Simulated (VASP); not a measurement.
Data:

```yaml
crystal:
  lattice:
    - [0.00000, 3.68512, 3.68512]
    - [3.68512, 0.00000, 3.68512]
    - [3.68512, 3.68512, 0.00000]
  atoms:
    - { symbol: K, position: [0.25000, 0.25000, 0.25000] }
    - { symbol: K, position: [0.75000, 0.75000, 0.75000] }
    - { symbol: S, position: [0.00000, 0.00000, 0.00000] }
```

The numbers are results of optB86b-vdW, VASP's PBE PAW potentials (set 64) (plane waves; VASP), not measurements. Settings: 520 eV cut-off, 6×6×6 Γ-centred mesh, tetrahedra with Blöchl corrections, potentials K_sv S.

### Question
Tabulate the total density of states (states/eV per cell) at coarsely spaced single energies (eV; zero at the valence-band maximum or, without a gap, the Fermi level).

### Answer

(E (eV), DOS (states/eV)): (-9.93, 0.00); (-9.23, 0.00); (-8.64, 0.00); (-7.94, 0.00); (-7.36, 0.00); (-6.66, 0.00); (-5.96, 0.00); (-5.37, 0.00); (-4.67, 0.00); (-4.09, 0.00); (-3.39, 0.00); (-2.80, 0.00); (-2.10, 0.00); (-1.40, 0.00); (-0.82, 0.04); (-0.11, 18.3); (0.47, 0.00); (1.17, 0.00); (1.76, 0.00); (2.46, 0.01); (3.16, 0.25); (3.74, 3.94); (4.44, 0.08); (5.03, 0.03); (5.73, 2.12)
These are values at single energies, not averages over the steps between them. Narrow bands and peaks can fall between the points, so a zero doesn't show that the range around it is empty, and the narrow band just below the valence-band maximum is caught by little more than one point: its height and shape can't be read from this table.
Within 2 eV below the valence-band maximum the largest weight inside VASP's projection spheres is S p.

The compound is K2S in the antifluorite structure. It was relaxed first.
